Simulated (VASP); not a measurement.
Computed with TPSS meta-GGA, VASP's PBE PAW potentials (set 64) (plane waves; VASP).

Input for VASP

### INCAR
```
PREC = Accurate
LCHARG = .FALSE.
LWAVE = .FALSE.
NSW = 60   # most ionic steps
ENCUT = 520   # plane-wave cut-off (eV)
SIGMA = 0.05
ISIF = 3
EDIFFG = -0.01
ISMEAR = 0
LREAL = .FALSE.
SYSTEM = AlN
METAGGA = TPSS
EDIFF = 1E-6   # SCF stop (eV)
NELM = 100   # most electronic steps
LASPH = .TRUE.   # aspherical one-centre terms
ALGO = Normal   # blocked Davidson
IBRION = 2
LMIXTAU = .TRUE.
```

**POSCAR**
```
AlN
1
    0.0000000000     2.1900000000     2.1900000000
    2.1900000000     0.0000000000     2.1900000000
    2.1900000000     2.1900000000     0.0000000000
Al N
1 1
Direct
  0.0000000000   0.0000000000   0.0000000000
  0.2500000000   0.2500000000   0.2500000000
```

File KPOINTS:
```
Automatic mesh
0
Gamma
9 9 9
0 0 0
```

POTCAR, in this order: Al N (PBE.64 set). Program: vasp_std.

The resulting files:

OSZICAR:
```
       N       E                     dE             d eps       ncg     rms          rms(c)
DAV:   1     0.208530247802E+02    0.20853E+02   -0.42584E+03   560   0.904E+02
DAV:   2    -0.172775783452E+02   -0.38131E+02   -0.37238E+02   912   0.216E+02
DAV:   3    -0.180463633626E+02   -0.76879E+00   -0.76879E+00   672   0.351E+01
DAV:   4    -0.180517400899E+02   -0.53767E-02   -0.53767E-02  1000   0.322E+00
DAV:   5    -0.180517453572E+02   -0.52674E-05   -0.52674E-05   720   0.932E-02    0.851E+00
DAV:   6    -0.208990526194E+02   -0.28473E+01   -0.48468E+00   560   0.338E+01    0.403E+00
DAV:   7    -0.207659774029E+02    0.13308E+00   -0.51574E+01   560   0.865E+02    0.376E+00
DAV:   8    -0.209685586150E+02   -0.20258E+00   -0.37489E+00   560   0.260E+01    0.156E+00
DAV:   9    -0.210125655463E+02   -0.44007E-01   -0.14951E-01   648   0.502E+00    0.966E-01
DAV:  10    -0.210454724255E+02   -0.32907E-01   -0.10535E-01   584   0.274E+00    0.260E-01
DAV:  11    -0.210430180196E+02    0.24544E-02   -0.12234E-02   576   0.108E+00    0.298E-01
DAV:  12    -0.210456838803E+02   -0.26659E-02   -0.10368E-03   608   0.369E-01    0.259E-01
DAV:  13    -0.210461688542E+02   -0.48497E-03   -0.61955E-04   584   0.236E-01    0.599E-02
DAV:  14    -0.210463057667E+02   -0.13691E-03   -0.39127E-05   648   0.682E-02    0.454E-02
DAV:  15    -0.210462922515E+02    0.13515E-04   -0.11130E-05   664   0.317E-02    0.214E-02
DAV:  16    -0.210463118859E+02   -0.19634E-04   -0.45874E-06   592   0.243E-02    0.442E-03
DAV:  17    -0.210463113240E+02    0.56191E-06   -0.11685E-06   576   0.938E-03
   1 F= -.21046311E+02 E0= -.21046311E+02  d E =-.210463E+02
       N       E                     dE             d eps       ncg     rms          rms(c)
DAV:   1    -0.210474899452E+02   -0.11781E-02   -0.48446E-02   560   0.200E+00    0.303E-01
DAV:   2    -0.210461867209E+02    0.13032E-02   -0.10541E-02   576   0.725E-01    0.832E-02
DAV:   3    -0.210462919384E+02   -0.10522E-03   -0.20780E-04   560   0.153E-01    0.259E-02
DAV:   4    -0.210462935860E+02   -0.16475E-05   -0.48806E-05   616   0.772E-02    0.121E-02
DAV:   5    -0.210462238074E+02    0.69779E-04   -0.75380E-05   560   0.926E-02    0.103E-02
DAV:   6    -0.210463181135E+02   -0.94306E-04   -0.33358E-05   560   0.602E-02    0.509E-03
DAV:   7    -0.210463066412E+02    0.11472E-04   -0.37328E-06   592   0.212E-02    0.305E-03
DAV:   8    -0.210463139068E+02   -0.72656E-05   -0.34348E-07   296   0.716E-03    0.320E-04
DAV:   9    -0.210463134088E+02    0.49804E-06   -0.23831E-08   304   0.175E-03
   2 F= -.21046313E+02 E0= -.21046313E+02  d E =-.208481E-05
       N       E                     dE             d eps       ncg     rms          rms(c)
DAV:   1    -0.210468996100E+02   -0.58570E-03   -0.12410E-02   560   0.102E+00    0.152E-01
DAV:   2    -0.210465668262E+02    0.33278E-03   -0.26672E-03   576   0.366E-01    0.423E-02
DAV:   3    -0.210466134516E+02   -0.46625E-04   -0.53527E-05   560   0.775E-02    0.130E-02
DAV:   4    -0.210465854333E+02    0.28018E-04   -0.11728E-05   600   0.381E-02    0.617E-03
DAV:   5    -0.210466059242E+02   -0.20491E-04   -0.17845E-05   560   0.455E-02    0.506E-03
DAV:   6    -0.210466011383E+02    0.47859E-05   -0.79327E-06   560   0.296E-02    0.259E-03
DAV:   7    -0.210466073914E+02   -0.62531E-05   -0.88258E-07   560   0.103E-02    0.154E-03
DAV:   8    -0.210466046717E+02    0.27197E-05   -0.78486E-08   280   0.351E-03    0.139E-04
DAV:   9    -0.210466049442E+02   -0.27242E-06   -0.57625E-09   280   0.850E-04
   3 F= -.21046605E+02 E0= -.21046605E+02  d E =-.293620E-03
```

**OUTCAR**
```
------------------------ aborting loop because EDIFF is reached ----------------------------------------
  FORCE on cell =-STRESS in cart. coord.  units (eV):
  Direction    XX          YY          ZZ          XY          YZ          ZX
  --------------------------------------------------------------------------------------
  Total        0.0020523      0.0020523      0.0020523      0.0000000     -0.0000000      0.0000000
  in kB        0.1558032      0.1558032      0.1558032      0.0000000     -0.0000000      0.0000000
  external PRESSURE =       0.1558032 kB  Pullay stress =       0.0000000 kB
  volume of cell :       21.10
      direct lattice vectors                 reciprocal lattice vectors
    -0.000000000  2.193392822  2.193392822    -0.227957343  0.227957343  0.227957343
     2.193392822  0.000000000  2.193392822     0.227957343 -0.227957343  0.227957343
     2.193392822  2.193392822 -0.000000000     0.227957343  0.227957343 -0.227957343
  FREE ENERGIE OF THE ION-ELECTRON SYSTEM (eV)
  ---------------------------------------------------
  free  energy   TOTEN  =       -21.0466049442 eV

  energy  without entropy=      -21.0466049442  energy(sigma->0) =      -21.04660494

 reached required accuracy - stopping structural energy minimisation
```
(Selected blocks of OUTCAR.)

### CONTCAR
```
AlN
   1.00000000000000
    -0.0000000000000000    2.1933928218646690    2.1933928218646690
     2.1933928218646690    0.0000000000000000    2.1933928218646690
     2.1933928218646690    2.1933928218646690   -0.0000000000000000
  Al              N
     1     1
Direct
     0.0000000000000000    0.0000000000000000    0.0000000000000000
     0.2500000000000000    0.2500000000000000    0.2500000000000000
```

### OUTCAR
```
 val. band max:        5.7592915575   @ k =   0.0000   0.0000   0.0000

 cond. band min:       9.2398978565   @ k =   0.4444   0.4444   0.0000


 Fermi energy:         6.0237223822

 k-point     1 :       0.0000    0.0000    0.0000
  band No.  band energies     occupation
      1      -9.5643      2.00000
      2       5.7593      2.00000
      3       5.7593      2.00000
      4       5.7593      2.00000
      5       9.8655      0.00000
      6      18.6309      0.00000
      7      18.6309      0.00000
      8      18.6309      0.00000

 k-point     2 :       0.1111    0.0000    0.0000
  band No.  band energies     occupation
      1      -9.3876      2.00000
      2       4.7665      2.00000
      3       5.6972      2.00000
      4       5.6972      2.00000
      5      10.6796      0.00000
      6      18.1254      0.00000
      7      18.7776      0.00000
      8      18.7776      0.00000

 k-point     3 :       0.2222    0.0000    0.0000
  band No.  band energies     occupation
      1      -8.8935      2.00000
      2       2.9292      2.00000
      3       5.5486      2.00000
      4       5.5486      2.00000
      5      11.9481      0.00000
      6      17.1389      0.00000
      7      18.5235      0.00000
      8      18.5235      0.00000

 k-point     4 :       0.3333    0.0000    0.0000
  band No.  band energies     occupation
      1      -8.2170      2.00000
      2       1.1807      2.00000
      3       5.3930      2.00000
      4       5.3930      2.00000
      5      12.8057      0.00000
      6      16.2465      0.00000
      7      17.7087      0.00000
      8      17.7087      0.00000

 k-point     5 :       0.4444    0.0000    0.0000
  band No.  band energies     occupation
      1      -7.6683      2.00000
      2       0.0567      2.00000
      3       5.2981      2.00000
      4       5.2981      2.00000
      5      13.1891      0.00000
      6      15.6913      0.00000
      7      17.1788      0.00000
...
```

The compound is AlN in the zinc blende structure, a metastable form; wurtzite is the usual one. This run relaxes it. Symmetry was kept, so distortions that lower it aren't found. The band edges are read on the 9×9×9 mesh, which misses the X point, where the conduction band has its minimum, so the indirect gap between them is too wide.
